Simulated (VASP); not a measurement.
# Ba2CdReO6 (Fm-3m) in VASP: single point with PBEsol

Aim: the single point of Ba2CdReO6 with PBEsol.

Everything below comes from runs of VASP 6.6.1. Logs are shortened: lines on timing, memory, paths and dates and some standing lists are left out, and cuts for length are marked.

### 1 The cell of the first run

It takes space group Fm-3m (No. 225, cubic). Conventional cell: a = 8.317 Å, b = 8.317 Å, c = 8.317 Å, α = 90.00°, β = 90.00°, γ = 90.00°. Ba (site symmetry -43m) has 12 O at 2.94 Å and 4 Re at 3.60 Å and 4 Cd at 3.60 Å within 3.9 Å. Re (site symmetry m-3m) has 6 O at 2.02 Å within 2.7 Å. Within 2.7 Å of O (site symmetry 4mm) lie 1 Re at 2.02 Å and 1 Cd at 2.14 Å. Within 2.8 Å of Cd (site symmetry m-3m) lie 6 O at 2.14 Å.

### 2 Single point, PBEsol

The input, INCAR:

```
PREC = Accurate ; ENCUT = 600
EDIFF = 1E-6 ; ISMEAR = 0
SIGMA = 0.1733 ; LREAL = F
LASPH = T ; NELM = 120
ALGO = Normal ; ISIF = 2
LWAVE = F ; LCHARG = F
GGA = PS ; NBANDS = 48
GGA_COMPAT = F
```

The input, KPOINTS:

```
regular mesh
0
Gamma
  7 7 7
```

The input, POSCAR:

```
Ba2CdReO6
1.0
    0.0000000000      4.1585816000      4.1585816000
    4.1585816000      0.0000000000      4.1585816000
    4.1585816000      4.1585816000      0.0000000000
Ba Re O Cd
2 1 6 1
Direct
    0.2500000000      0.2500000000      0.2500000000
    0.7500000000      0.7500000000      0.7500000000
    0.0000000000      0.0000000000      0.0000000000
    0.7575000000      0.2425000000      0.2425000000
    0.2425000000      0.7575000000      0.2425000000
    0.2425000000      0.7575000000      0.7575000000
    0.7575000000      0.2425000000      0.7575000000
    0.2425000000      0.2425000000      0.7575000000
    0.7575000000      0.7575000000      0.2425000000
    0.5000000000      0.5000000000      0.5000000000
```

Potentials or basis: VASP PAW PBE potentials, release 64 (Ba_sv, Re, O, Cd).

Started as:

```sh
> cat potpaw_PBE.64/Ba_sv/POTCAR potpaw_PBE.64/Re/POTCAR potpaw_PBE.64/O/POTCAR potpaw_PBE.64/Cd/POTCAR > POTCAR
> mpirun -np 1 vasp_std > vasp.out
```

OUTCAR:

```text
PREC = Accurate
   ENCUT = 600
   EDIFF = 1E-6
   ISMEAR = 0
   LREAL = F
   LASPH = T
   NELM = 120
   ISIF = 2
   GGA = PS

 ion  position               nearest neighbor table
   1  0.250  0.250  0.250-   4 2.94   7 2.94   9 2.94   5 2.94   6 2.94   9 2.94   6 2.94   7 2.94
                             8 2.94   4 2.94   5 2.94   8 2.94   3 3.60   3 3.60   3 3.60   3 3.60
   2  0.750  0.750  0.750-   6 2.94   7 2.94   9 2.94   4 2.94   5 2.94   9 2.94   4 2.94   7 2.94
                             8 2.94   5 2.94   6 2.94   8 2.94   3 3.60  10 3.60  10 3.60   3 3.60
   3  0.000  0.000  0.000-   4 2.02   5 2.02   6 2.02   7 2.02   8 2.02   9 2.02   2 3.60   2 3.60
                             1 3.60   2 3.60   2 3.60   1 3.60   1 3.60   1 3.60
   4  0.758  0.242  0.242-   3 2.02  10 2.14   1 2.94   2 2.94   2 2.94   1 2.94
   5  0.242  0.758  0.242-   3 2.02  10 2.14   1 2.94   2 2.94   2 2.94   1 2.94
   6  0.242  0.758  0.758-   3 2.02  10 2.14   2 2.94   2 2.94   1 2.94   1 2.94
   7  0.758  0.242  0.758-   3 2.02  10 2.14   2 2.94   2 2.94   1 2.94   1 2.94
   8  0.242  0.242  0.758-   3 2.02  10 2.14   1 2.94   2 2.94   2 2.94   1 2.94
   9  0.758  0.758  0.242-   3 2.02  10 2.14   2 2.94   2 2.94   1 2.94   1 2.94
  10  0.500  0.500  0.500-   4 2.14   5 2.14   6 2.14   7 2.14   8 2.14   9 2.14   1 3.60   1 3.60
                             1 3.60   2 3.60   1 3.60   2 3.60   2 3.60   2 3.60

  LATTYP: Found a face centered cubic cell.
 ALAT       =     8.3171632000

  Lattice vectors:

 A1 = (   0.0000000000,   4.1585816000,   4.1585816000)
 A2 = (   4.1585816000,   0.0000000000,   4.1585816000)
 A3 = (   4.1585816000,   4.1585816000,   0.0000000000)

Analysis of symmetry for initial positions (statically):
=====================================================================
 Subroutine PRICEL returns:
 Original cell was already a primitive cell.

 Routine SETGRP: Setting up the symmetry group for a
 face centered cubic supercell.

 Subroutine GETGRP returns: Found 48 space group operations
 (whereof 48 operations were pure point group operations)
 out of a pool of 48 trial point group operations.

The static configuration has the point symmetry O_h .

Analysis of symmetry for dynamics (positions and initial velocities):
=====================================================================
 Subroutine PRICEL returns:
 Original cell was already a primitive cell.

 Routine SETGRP: Setting up the symmetry group for a
 face centered cubic supercell.

 Subroutine GETGRP returns: Found 48 space group operations
 (whereof 48 operations were pure point group operations)
 out of a pool of 48 trial point group operations.

The dynamic configuration has the point symmetry O_h .

 Subroutine INISYM returns: Found 48 space group operations
 (whereof 48 operations are pure point group operations),
 and found     1 'primitive' translations

----------------------------------------------------------------------------------------

                                     Primitive cell

  volume of cell :     143.8354

  direct lattice vectors                    reciprocal lattice vectors
     0.000000000  4.158581600  4.158581600    -0.120233303  0.120233303  0.120233303
     4.158581600  0.000000000  4.158581600     0.120233303 -0.120233303  0.120233303
     4.158581600  4.158581600  0.000000000     0.120233303  0.120233303 -0.120233303

  length of vectors
     5.881122499  5.881122499  5.881122499     0.208250189  0.208250189  0.208250189

  position of ions in fractional coordinates (direct lattice)
     0.250000000  0.250000000  0.250000000
     0.750000000  0.750000000  0.750000000
     0.000000000  0.000000000  0.000000000
     0.757500000  0.242500000  0.242500000
     0.242500000  0.757500000  0.242500000
     0.242500000  0.757500000  0.757500000
     0.757500000  0.242500000  0.757500000
     0.242500000  0.242500000  0.757500000
     0.757500000  0.757500000  0.242500000
     0.500000000  0.500000000  0.500000000

  ion indices of the primitive-cell ions
   primitive index   ion index
                 1           1
                 2           2
                 3           3
                 4           4
                 5           5
                 6           6
                 7           7
                 8           8
                 9           9
                10          10

----------------------------------------------------------------------------------------

 KPOINTS: regular mesh

Automatic generation of k-mesh.
 Grid dimensions read from file:
 generate k-points for:    7    7    7

 Generating k-lattice:

  Cartesian coordinates                     Fractional coordinates (reciprocal lattice)
    -0.017176186  0.017176186  0.017176186     0.142857143  0.000000000  0.000000000
     0.017176186 -0.017176186  0.017176186     0.000000000  0.142857143  0.000000000
     0.017176186  0.017176186 -0.017176186     0.000000000  0.000000000  0.142857143

  Length of vectors
     0.029750027  0.029750027  0.029750027

  Shift w.r.t. Gamma in fractional coordinates (k-lattice)
     0.000000000  0.000000000  0.000000000

 Subroutine IBZKPT returns following result:
 ===========================================

 Found     20 irreducible k-points:

 Following reciprocal coordinates:
            Coordinates               Weight
  0.000000  0.000000  0.000000      1.000000
  0.142857  0.000000  0.000000      8.000000
  0.285714  0.000000  0.000000      8.000000
  0.428571  0.000000  0.000000      8.000000
  0.142857  0.142857  0.000000      6.000000
  0.285714  0.142857  0.000000     24.000000
[... 12 lines left out ...]
 -0.428571  0.428571  0.142857     24.000000
 -0.285714  0.428571  0.142857     24.000000
   k-points           NKPTS =     20   k-points in BZ     NKDIM =     20   number of bands    NBANDS=     48
   number of dos      NEDOS =    301   number of ions     NIONS =     10
   total plane-waves  NPLWV = 110592
   dimension x,y,z NGX =    48 NGY =   48 NGZ =   48
   dimension x,y,z NGXF=    96 NGYF=   96 NGZF=   96
   ions per type =               2   1   6   1
   NGX,Y,Z   is equivalent  to a cutoff of  13.57, 13.57, 13.57 a.u.
   NGXF,Y,Z  is equivalent  to a cutoff of  27.14, 27.14, 27.14 a.u.
 SYSTEM =  unknown system
   PREC   = accura    normal or accurate (medium, high low for compatibility)
   ISTART =      0    job   : 0-new  1-cont  2-samecut
   ICHARG =      2    charge: 1-file 2-atom 10-const
   ISPIN  =      1    spin polarized calculation?
   LNONCOLLINEAR =      F non collinear calculations
   LSORBIT =      F    spin-orbit coupling
   LASPH  =      T    aspherical Exc in radial PAW
   ENCUT  =  600.0 eV  44.10 Ry    6.64 a.u.  11.75 11.75 11.75*2*pi/ulx,y,z
   NELM   =    120;   NELMIN=  2; NELMDL= -5     # of ELM steps
   EDIFF  = 0.1E-05   stopping-criterion for ELM
   LREAL  =      F    real-space projection
   EDIFFG = 0.1E-04   stopping-criterion for IOM
   NSW    =      0    number of steps for IOM
   IBRION =     -1    ionic relax: 0-MD 1-quasi-New 2-CG
   NFREE  =      0    steps in history (QN), initial steepest desc. (CG)
   ISIF   =      2    stress and relaxation
   ISYM   =      2    0-nonsym 1-usesym 2-fastsym
   POTIM  = 0.5000    time-step for ionic-motion
   TEBEG  =    0.0;   TEEND  =   0.0 temperature during run
   PSTRESS=    0.0 pullay stress
   NELECT =      75.0000    total number of electrons
   NUPDOWN=      -1.0000    fix difference up-down
   EMIN   =  10.00;   EMAX   =-10.00  energy-range for DOS
   EFERMI =   0.00;   METHOD = LEGACY
   ISMEAR =     0;   SIGMA  =   0.17  broadening in eV -4-tet -1-fermi 0-gaus
   EFERMI_NEDOS =   21; number of points for ismear=-14 and -15
   IALGO  =     38    algorithm
   IMIX   =      4    mixing-type and parameters
     AMIX     =   0.40;   BMIX     =  1.00
     AMIX_MAG =   1.60;   BMIX_MAG =  1.00
  volume/ion in A,a.u.               =      14.38        97.06
  Fermi-wavevector in a.u.,A,eV,Ry     =   1.317670  2.490035 23.623177  1.736255
  Thomas-Fermi vector in A             =   2.447695
   LORBIT       =      0    0 simple, 1 ext, 2 COOP (PROOUT), +10 PAW based schemes
   GGA     = PS    functional components
   LHFCALC =     F    Hartree Fock is set to
   AEXX    =    0.0000 exact exchange contribution
   IVDW    =     0    specifies the selected vdW correction
   LEPSILON=     F    determine dielectric tensor
   LRPA    =     F    only Hartree local field effects (RPA)
 non-spin polarized calculation
 Gauss-broadening in eV      SIGMA  =   0.17
  energy-cutoff  :      600.00
  volume of cell :      143.84
 maximum number of plane-waves:      4819
   NGX = 23   NGY = 23   NGZ = 23

 number of electron      74.9999996 magnetization

 Free energy of the ion-electron system (eV)
  ---------------------------------------------------
  ext. energy  EPLUGINS =         0.00000000
  ---------------------------------------------------
  free energy    TOTEN  =       -70.09380508 eV

  energy without entropy =      -69.98179759  energy(sigma->0) =      -70.03780134

 E-fermi :   3.9515     XC(G=0): -11.1498

 val. band max:        3.9120818123   @ k =  -0.4286   0.2857   0.0000
 cond. band min:       3.9643239326   @ k =   0.4286   0.0000   0.0000
 fundamental gap:      0.0522421203
 Fermi energy:         3.9515498874

 k-point     1 :       0.0000    0.0000    0.0000
  band No.  band energies     occupation
      1     -23.0917      2.00000
      2     -22.9361      2.00000
      3     -15.0108      2.00000
      4     -14.2871      2.00000
      5     -14.2871      2.00000
      6     -13.9926      2.00000
[... 40 lines left out ...]
     47       8.9615      0.00000
     48       8.9617      0.00000
[... 967 lines left out ...]
     47      10.0571      0.00000
     48      10.0864      0.00000

------------------------ aborting loop because EDIFF is reached ----------------------------------------

  FORCE on cell =-STRESS in cart. coord.  units (eV):
  Direction    XX          YY          ZZ          XY          YZ          ZX
  --------------------------------------------------------------------------------------
  -------------------------------------------------------------------------------------
  Total       -3.6776723     -3.6776723     -3.6776723      0.0000000     -0.0000000      0.0000000
  in kB      -40.9654695    -40.9654695    -40.9654695      0.0000000     -0.0000000      0.0000000
  external PRESSURE =     -40.9654695 kB  Pullay stress =       0.0000000 kB

 VOLUME and BASIS-vectors are now :
 -----------------------------------------------------------------------------
  energy-cutoff  :      600.00
  volume of cell :      143.84
      direct lattice vectors                 reciprocal lattice vectors
     0.000000000  4.158581600  4.158581600    -0.120233303  0.120233303  0.120233303
     4.158581600  0.000000000  4.158581600     0.120233303 -0.120233303  0.120233303
     4.158581600  4.158581600  0.000000000     0.120233303  0.120233303 -0.120233303

 POSITION                                       TOTAL-FORCE (eV/Angst)
 -----------------------------------------------------------------------------------
      2.07929      2.07929      2.07929         0.000000      0.000000     -0.000000
      6.23787      6.23787      6.23787        -0.000000     -0.000000      0.000000
      0.00000      0.00000      0.00000        -0.000000      0.000000      0.000000
      2.01691      4.15858      4.15858        -3.287261      0.000000      0.000000
      4.15858      2.01691      4.15858        -0.000000     -3.287261      0.000000
      6.30025      4.15858      4.15858         3.287261      0.000000      0.000000
      4.15858      6.30025      4.15858        -0.000000      3.287261      0.000000
      4.15858      4.15858      2.01691        -0.000000      0.000000     -3.287261
      4.15858      4.15858      6.30025        -0.000000      0.000000      3.287261
      4.15858      4.15858      4.15858        -0.000000      0.000000     -0.000000
 -----------------------------------------------------------------------------------
    total drift:                                0.000000      0.000000     -0.000000

  FREE ENERGIE OF THE ION-ELECTRON SYSTEM (eV)
  ---------------------------------------------------
  free  energy   TOTEN  =       -70.0938050839 eV

  energy  without entropy=      -69.9817975898  energy(sigma->0) =      -70.03780134
```

Run time: 3.6 min. Hardware: 1 thread of Intel Xeon 8481C, shared host; peak memory 0.43 GiB.

What came out:

* Free energy: -70.0938 eV
* Pressure: -4.1 GPa
* Largest force: 3.287 eV/Å
* Band gap on the k mesh: zero (an odd number of electrons rules out a gap without spin polarisation)

Forces on the atoms (eV/Å):
```
Ba   0.000  0.000  0.000
Ba   0.000  0.000  0.000
Re   0.000  0.000  0.000
O   -3.287  0.000  0.000
O    0.000 -3.287  0.000
O    3.287  0.000  0.000
O    0.000  3.287  0.000
O    0.000  0.000 -3.287
O    0.000  0.000  3.287
Cd   0.000  0.000  0.000
```

Levels at points of the mesh, in eV from the Fermi level:
| k point | band 33 | band 34 | band 35 | band 36 | band 37 | band 38 | band 39 | band 40 | band 41 | band 42 |
| --- | --- | --- | --- | --- | --- | --- | --- | --- | --- | --- |
| (0.00, 0.00, 0.00) | -2.37 | -2.37 | -2.01 | -2.01 | -2.01 | 0.16 | 0.16 | 0.16 | 2.82 | 2.82 |

Caveat: the cell stands under tension; the PAW data sets were made with another functional, which shifts forces and pressure a little; spin-orbit coupling is left out, which moves the levels of the heavy elements; an odd number of electrons without spin polarisation forces a metal; a magnetic or distorted state may lie lower.

The gap in the log of VASP goes by the Fermi energy; the results here count the filled bands.